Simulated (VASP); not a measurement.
# A VASP study of LaCrSb3 (LDA + U): structure first, properties next, part 7 of 10

Aim: relax LaCrSb3 with LDA + U, compute its properties on that cell and hold them against experiment. The start is a computed cell from the Materials Project.

VASP 6.6.1; LDA, DFT+U (Cr d 4 eV), spin-polarised from a ferromagnetic start; plane waves and PAW (La, Cr_pv, Sb).

Still holding for the runs below: The magnetic state follows from one typed start and may not be the lowest. The k-mesh is coarse for a metal. A U on the itinerant d states of such a compound is hard to justify; it moves the bands at the Fermi level and favours large moments.

So far. Step 5 (Band structure (LDA + U)): There is no gap at this level. Step 6 (Total and projected DOS (LDA + U)): The finer mesh and the other smearing move the Fermi level by -0.07 eV from the 2×3×3 run, one measure of the sampling error in the zero of the bands above. Of the states within 0.3 eV of the Fermi level, the largest shares in the PAW spheres are Sb p 22 %, Cr d 16 % and La d 7 %. The rest lies in smaller channels or between the spheres.

### Step 7. Volume scan with LDA + U, volume scale 0.94

An equation of state needs energies on both sides of the minimum, all on one mesh and cutoff.

File INCAR:

```
SYSTEM = LaCrSb3
PREC = Accurate
ENCUT = 400
EDIFF = 1E-06
NELM = 150
ISMEAR = 0
SIGMA = 0.05
LREAL = .FALSE.
ALGO = Normal
GGA = CA
NBANDS = 115
ISPIN = 2
MAGMOM = 0.012 0.012 0.012 0.012 3.733 3.733 3.733 3.733 -0.131 -0.131 -0.131 -0.131 -0.056 -0.056 -0.056 -0.056 0.012 0.012 0.012 0.012
LDAU = .TRUE.
LDAUTYPE = 2
LDAUL = -1 2 -1
LDAUU = 0 4 0
LDAUJ = 0 0 0
LDAUPRINT = 1
LASPH = .TRUE.
LMAXMIX = 6
AMIX = 0.2
BMIX = 1E-04
AMIX_MAG = 0.8
BMIX_MAG = 1E-04
LORBIT = 11
LWAVE = .FALSE.
LCHARG = .FALSE.
KPAR = 2
NCORE = 4
ISIF = 2
```

File POSCAR:

```
LaCrSb3
1.0
   12.9436808426      0.0000000000      0.0000000000
    0.0000000000      5.9119461579      0.0000000000
    0.0000000000      0.0000000000      6.1736875126
La Cr Sb
4 4 12
Direct
    0.6918619891      0.5001707157      0.2500000000
    0.3081380109      0.4998292843      0.7500000000
    0.6918619891      0.9998292843      0.7500000000
    0.3081380109      0.0001707157      0.2500000000
    0.0932577550      0.7500000000      0.5000000000
    0.9067422450      0.2500000000      0.0000000000
    0.9067422450      0.2500000000      0.5000000000
    0.0932577550      0.7500000000      0.0000000000
    0.9331496222      0.6262861678      0.2500000000
    0.0668503778      0.3737138322      0.7500000000
    0.9331496222      0.8737138322      0.7500000000
    0.0668503778      0.1262861678      0.2500000000
    0.7718095287      0.9932486428      0.2500000000
    0.2281904713      0.0067513472      0.7500000000
    0.7718095287      0.5067513572      0.7500000000
    0.2281904713      0.4932486528      0.2500000000
    0.4990425953      0.7500000000      0.5000000000
    0.5009574047      0.2500000000      0.0000000000
    0.5009574047      0.2500000000      0.5000000000
    0.4990425953      0.7500000000      0.0000000000
```

File KPOINTS:

```
Automatic mesh
0
Gamma
2 3 3
0 0 0
```

PAW data sets: La, Cr_pv and Sb (LDA family, release 64).

The run is started by

```sh
> mpirun -np 8 vasp_std
```

Output:

```text
[... set-up lines as in an earlier step ...]
 entering main loop
       N       E                     dE             d eps       ncg     rms          rms(c)
DAV:   1     0.159675814618E+04    0.15968E+04   -0.46752E+04  3880   0.127E+03
DAV:   2     0.211495691315E+03   -0.13853E+04   -0.12795E+04  3952   0.363E+02
DAV:   3    -0.716043685547E+02   -0.28310E+03   -0.25339E+03  4000   0.164E+02
DAV:   4    -0.119270723083E+03   -0.47666E+02   -0.41936E+02  5844   0.602E+01
DAV:   5    -0.124439907901E+03   -0.51692E+01   -0.49341E+01  6864   0.227E+01    0.367E+01
DAV:   6    -0.194152022091E+03   -0.69712E+02   -0.36433E+02  5952   0.679E+01    0.666E+01
DAV:   7    -0.111765069194E+03    0.82387E+02   -0.23560E+02  6403   0.600E+01    0.273E+01
DAV:   8    -0.117613289780E+03   -0.58482E+01   -0.69234E+01  6384   0.270E+01    0.141E+01
DAV:   9    -0.118930139690E+03   -0.13168E+01   -0.77417E+00  6744   0.874E+00    0.110E+01
DAV:  10    -0.120068693100E+03   -0.11386E+01   -0.25227E+00  6448   0.458E+00    0.728E+00
DAV:  11    -0.120022961147E+03    0.45732E-01   -0.23609E+00  5744   0.414E+00    0.619E+00
DAV:  12    -0.119744706015E+03    0.27826E+00   -0.82288E-01  6024   0.291E+00    0.641E+00
DAV:  13    -0.119994012129E+03   -0.24931E+00   -0.20862E-01  6584   0.189E+00    0.363E+00
DAV:  14    -0.120009773583E+03   -0.15761E-01   -0.80038E-02  6280   0.833E-01    0.263E+00
DAV:  15    -0.120045142921E+03   -0.35369E-01   -0.11834E-01  5808   0.106E+00    0.108E+00
DAV:  16    -0.120046394674E+03   -0.12518E-02   -0.30020E-02  6264   0.536E-01    0.665E-01
DAV:  17    -0.120047080192E+03   -0.68552E-03   -0.29514E-03  6472   0.200E-01    0.389E-01
DAV:  18    -0.120047559161E+03   -0.47897E-03   -0.10171E-03  6288   0.117E-01    0.227E-01
DAV:  19    -0.120047639193E+03   -0.80032E-04   -0.54339E-04  6096   0.750E-02    0.891E-02
DAV:  20    -0.120047657701E+03   -0.18507E-04   -0.11409E-04  6496   0.378E-02    0.427E-02
DAV:  21    -0.120047653400E+03    0.43005E-05   -0.21536E-05  6504   0.155E-02    0.326E-02
DAV:  22    -0.120047654550E+03   -0.11496E-05   -0.28900E-05  5664   0.229E-02    0.114E-02
DAV:  23    -0.120047654659E+03   -0.10905E-06   -0.53206E-06  4608   0.100E-02
   1 F= -.12004765E+03 E0= -.12004325E+03  d E =-.880779E-02  mag=    14.6990
```

Run time: 91 s. Hardware: 8 MPI ranks of Intel Xeon 6975P-C (Granite Rapids), shared host; peak memory 2.2 GiB.

From OUTCAR (step 7):

```text
   k-points           NKPTS =      8   k-points in BZ     NKDIM =      8   number of bands    NBANDS=    115

   ENCUT  =  400.0 eV  29.40 Ry    5.42 a.u.  21.11  9.64 10.07*2*pi/ulx,y,z

   NELECT =     152.0000    total number of electrons

atom =   5  type =  2  l = 2

 onsite density matrix

spin component  1

  0.8050 -0.0000  0.0000 -0.0598 -0.0000
 -0.0000  0.7550 -0.0040 -0.0000 -0.0631
  0.0000 -0.0040  0.8584  0.0000  0.0106
 -0.0598 -0.0000  0.0000  0.7403  0.0000
 -0.0000 -0.0631  0.0106  0.0000  0.8008

spin component  2

  0.0720 -0.0000 -0.0000  0.0358 -0.0000
 -0.0000  0.0766  0.0074 -0.0000  0.0383
 -0.0000  0.0074  0.0415  0.0000  0.0008
  0.0358 -0.0000  0.0000  0.0896  0.0000
 -0.0000  0.0383  0.0008  0.0000  0.0554

 occupancies and eigenvectors

  o =  0.0253  v =  0.0000  0.0000  0.0000  0.0000  0.0000  0.0000  0.6029 -0.2386 -0.0000 -0.7613      0.0000  0.0000  0.0000  0.0000  0.0000  0.0000  0.0000  0.0000  0.0000  0.0000
  o =  0.0418  v =  0.0000  0.0000  0.0000  0.0000  0.0000  0.0000  0.0682  0.9661  0.0000 -0.2488      0.0000  0.0000  0.0000  0.0000  0.0000  0.0000  0.0000  0.0000  0.0000  0.0000
  o =  0.0440  v =  0.0000  0.0000  0.0000  0.0000  0.0000 -0.7869  0.0000 -0.0000  0.6171 -0.0000      0.0000  0.0000  0.0000  0.0000  0.0000  0.0000  0.0000  0.0000  0.0000  0.0000
  o =  0.1064  v =  0.0000  0.0000  0.0000  0.0000  0.0000  0.0000  0.7949  0.0981  0.0000  0.5988      0.0000  0.0000  0.0000  0.0000  0.0000  0.0000  0.0000  0.0000  0.0000  0.0000
  o =  0.1177  v =  0.0000  0.0000  0.0000  0.0000  0.0000  0.6171  0.0000 -0.0000  0.7869 -0.0000      0.0000  0.0000  0.0000  0.0000  0.0000  0.0000  0.0000  0.0000  0.0000  0.0000
  o =  0.7047  v = -0.5116  0.0000 -0.0000 -0.8592  0.0000  0.0000  0.0000  0.0000  0.0000  0.0000      0.0000  0.0000  0.0000  0.0000  0.0000  0.0000  0.0000  0.0000  0.0000  0.0000
  o =  0.7107  v = -0.0000 -0.8177  0.0190 -0.0000 -0.5753  0.0000  0.0000  0.0000  0.0000  0.0000      0.0000  0.0000  0.0000  0.0000  0.0000  0.0000  0.0000  0.0000  0.0000  0.0000
  o =  0.8389  v =  0.0000  0.5092  0.4899 -0.0000 -0.7076  0.0000  0.0000  0.0000  0.0000  0.0000      0.0000  0.0000  0.0000  0.0000  0.0000  0.0000  0.0000  0.0000  0.0000  0.0000
  o =  0.8406  v =  0.8592 -0.0000 -0.0000 -0.5116  0.0000  0.0000  0.0000  0.0000  0.0000  0.0000      0.0000  0.0000  0.0000  0.0000  0.0000  0.0000  0.0000  0.0000  0.0000  0.0000
  o =  0.8647  v = -0.0000  0.2684 -0.8715  0.0000 -0.4103  0.0000  0.0000  0.0000  0.0000  0.0000      0.0000  0.0000  0.0000  0.0000  0.0000  0.0000  0.0000  0.0000  0.0000  0.0000

atom =   6  type =  2  l = 2

 onsite density matrix

spin component  1

  0.8050  0.0000  0.0000  0.0598 -0.0000
  0.0000  0.7550  0.0040  0.0000  0.0631
  0.0000  0.0040  0.8584 -0.0000  0.0106
  0.0598  0.0000 -0.0000  0.7403 -0.0000
 -0.0000  0.0631  0.0106 -0.0000  0.8008

spin component  2

  0.0720  0.0000  0.0000 -0.0358 -0.0000
  0.0000  0.0766 -0.0074 -0.0000 -0.0383
  0.0000 -0.0074  0.0415 -0.0000  0.0008
 -0.0358 -0.0000 -0.0000  0.0896  0.0000
 -0.0000 -0.0383  0.0008  0.0000  0.0554

 occupancies and eigenvectors

  o =  0.0253  v =  0.0000  0.0000  0.0000  0.0000  0.0000  0.0000  0.6029  0.2386  0.0000  0.7613      0.0000  0.0000  0.0000  0.0000  0.0000  0.0000  0.0000  0.0000  0.0000  0.0000
  o =  0.0418  v =  0.0000  0.0000  0.0000  0.0000  0.0000  0.0000 -0.0682  0.9661  0.0000 -0.2488      0.0000  0.0000  0.0000  0.0000  0.0000  0.0000  0.0000  0.0000  0.0000  0.0000
  o =  0.0440  v =  0.0000  0.0000  0.0000  0.0000  0.0000 -0.7869  0.0000  0.0000 -0.6171 -0.0000      0.0000  0.0000  0.0000  0.0000  0.0000  0.0000  0.0000  0.0000  0.0000  0.0000
  o =  0.1064  v =  0.0000  0.0000  0.0000  0.0000  0.0000  0.0000 -0.7949  0.0981  0.0000  0.5988      0.0000  0.0000  0.0000  0.0000  0.0000  0.0000  0.0000  0.0000  0.0000  0.0000
[...]
E-fermi :   9.3719

 spin component 1
 k-point     1 :       0.0000    0.0000    0.0000
  band No.  band energies     occupation
    ...
     77       7.8356      1.00000
     78       7.9840      1.00000
     79       8.0486      1.00000
     80       8.3912      1.00000
     81       9.2254      0.99998
     82       9.5385      0.00000
     83       9.9308      0.00000
     84       9.9639      0.00000
     85      10.1616      0.00000
     86      10.2064      0.00000
    ...

 k-point     2 :       0.5000    0.0000    0.0000
  band No.  band energies     occupation
    ...
     77       7.8839      1.00000
     78       7.9972      1.00000
     79       8.1047      1.00000
     80       8.2680      1.00000
     81       9.3009      0.97771
     82       9.5419      0.00000
     83       9.7407      0.00000
     84      10.0281      0.00000
     85      10.1745      0.00000
     86      10.3074      0.00000
    ...

  Total       15.0142280     17.5363925     13.6948333      0.0000000      0.0000000      0.0000000
  in kB       50.9190953     59.4727375     46.4445141      0.0000000      0.0000000      0.0000000
  external PRESSURE =      52.2787823 kB  Pullay stress =       0.0000000 kB

 POSITION                                       TOTAL-FORCE (eV/Angst)
 -----------------------------------------------------------------------------------
      8.95524      2.95698      1.54342        -0.020985     -0.036613     -0.000000
      3.98844      2.95496      4.63027         0.020985      0.036613      0.000000
      8.95524      5.91094      4.63027        -0.020985      0.036613      0.000000
      3.98844      0.00101      1.54342         0.020985     -0.036613      0.000000
      1.20710      4.43396      3.08684         0.119709     -0.000000      0.000000
     11.73658      1.47799      0.00000        -0.119709     -0.000000      0.000000
     11.73658      1.47799      3.08684        -0.119709     -0.000000      0.000000
      1.20710      4.43396      0.00000         0.119709     -0.000000      0.000000
     12.07839      3.70257      1.54342        -0.067241      0.018862     -0.000000
      0.86529      2.20938      4.63027         0.067241     -0.018862     -0.000000
     12.07839      5.16535      4.63027        -0.067241     -0.018862      0.000000
      0.86529      0.74660      1.54342         0.067241      0.018862     -0.000000
      9.99006      5.87203      1.54342        -0.117784      0.010979      0.000000
      2.95362      0.03991      4.63027         0.117784     -0.010979      0.000000
      9.99006      2.99589      4.63027        -0.117784     -0.010979      0.000000
      2.95362      2.91606      1.54342         0.117784      0.010979      0.000000
      6.45945      4.43396      3.08684         0.017102     -0.000000      0.000000
      6.48423      1.47799      0.00000        -0.017102     -0.000000      0.000000
      6.48423      1.47799      3.08684        -0.017102     -0.000000      0.000000
      6.45945      4.43396      0.00000         0.017102     -0.000000      0.000000
 -----------------------------------------------------------------------------------
    total drift:                               -0.000008     -0.000000     -0.000000

  FREE ENERGIE OF THE ION-ELECTRON SYSTEM (eV)
  ---------------------------------------------------
  free  energy   TOTEN  =      -120.0476546590 eV

  energy  without entropy=     -120.0388468647  energy(sigma->0) =     -120.04325076

 magnetization (x)
# of ion       s       p       d       f       tot
--------------------------------------------------
    1       -0.002  -0.002   0.010   0.008   0.014
    2       -0.002  -0.002   0.010   0.008   0.014
    3       -0.002  -0.002   0.010   0.008   0.014
    4       -0.002  -0.002   0.010   0.008   0.014
    5        0.028   0.025   3.611   0.000   3.664
    6        0.028   0.025   3.611   0.000   3.664
    7        0.028   0.025   3.611   0.000   3.664
    8        0.028   0.025   3.611   0.000   3.664
    9       -0.008  -0.123   0.009   0.000  -0.122
   10       -0.008  -0.123   0.009   0.000  -0.122
   11       -0.008  -0.123   0.009   0.000  -0.122
   12       -0.008  -0.123   0.009   0.000  -0.122
   13       -0.005  -0.056   0.007   0.000  -0.054
   14       -0.005  -0.056   0.007   0.000  -0.054
   15       -0.005  -0.056   0.007   0.000  -0.054
   16       -0.005  -0.056   0.007   0.000  -0.054
   17        0.001   0.007   0.001   0.000   0.009
   18        0.001   0.007   0.001   0.000   0.009
   19        0.001   0.007   0.001   0.000   0.009
   20        0.001   0.007   0.001   0.000   0.009
--------------------------------------------------
tot          0.060  -0.594  14.546   0.031  14.042

[... 3 parts as in an earlier step ...]

[... 17 further parts left out ...]
```

The scan keeps the cell's shape and the fractional positions fixed.

This step gave:

```yaml
scf_cycles: 23
bands: 115
irreducible_k_points: 8
free_energy_toten: -120.0477 eV
energy_at_zero_smearing: -120.0433 eV
fermi_energy: 9.372 eV
pressure: 5.228 GPa
moment_of_the_cell_from_the_last_line_of_the_log: 14.70 μB
```

Spin moment in the PAW sphere by atom:

```tsv
atom	spin moment in the PAW sphere (μB)
La1	0.01
La2	0.01
La3	0.01
La4	0.01
Cr5	3.66
Cr6	3.66
Cr7	3.66
Cr8	3.66
Sb9	-0.12
Sb10	-0.12
Sb11	-0.12
Sb12	-0.12
Sb13	-0.05
Sb14	-0.05
Sb15	-0.05
Sb16	-0.05
Sb17	0.01
Sb18	0.01
Sb19	0.01
Sb20	0.01
```

Force by atom:

```tsv
atom	x (eV/Å)	y (eV/Å)	z (eV/Å)	size
La1	-0.021	-0.037	0.000	0.042
La2	0.021	0.037	0.000	0.042
La3	-0.021	0.037	0.000	0.042
La4	0.021	-0.037	0.000	0.042
Cr5	0.120	0.000	0.000	0.120
Cr6	-0.120	0.000	0.000	0.120
Cr7	-0.120	0.000	0.000	0.120
Cr8	0.120	0.000	0.000	0.120
Sb9	-0.067	0.019	0.000	0.070
Sb10	0.067	-0.019	0.000	0.070
Sb11	-0.067	-0.019	0.000	0.070
Sb12	0.067	0.019	0.000	0.070
Sb13	-0.118	0.011	0.000	0.118
Sb14	0.118	-0.011	0.000	0.118
Sb15	-0.118	-0.011	0.000	0.118
Sb16	0.118	0.011	0.000	0.118
Sb17	0.017	0.000	0.000	0.017
Sb18	-0.017	0.000	0.000	0.017
Sb19	-0.017	0.000	0.000	0.017
Sb20	0.017	0.000	0.000	0.017
```

The pressure here is 5.23 GPa.

(Continued in part 8 of 10.)

[Lines on the potential files, build, host, timing and source positions are cut from VASP's logs without a mark.]

[Logs are printed without paths, hosts, clocks, repeated set-up lines and the standing remarks that a program may print on its own settings, such as how far it seeks lower states.]

[Hosts, paths, dates, database ids (printed as entryN), source tags and the programs' standing remarks are cut or masked in the printed files.]

[A measured line is paired with the nearest computed mode of its activity, which favours agreement.]

[In band tables of VASP the shares of atoms and orbitals are scaled to a sum of 1 inside the atoms' spheres.]
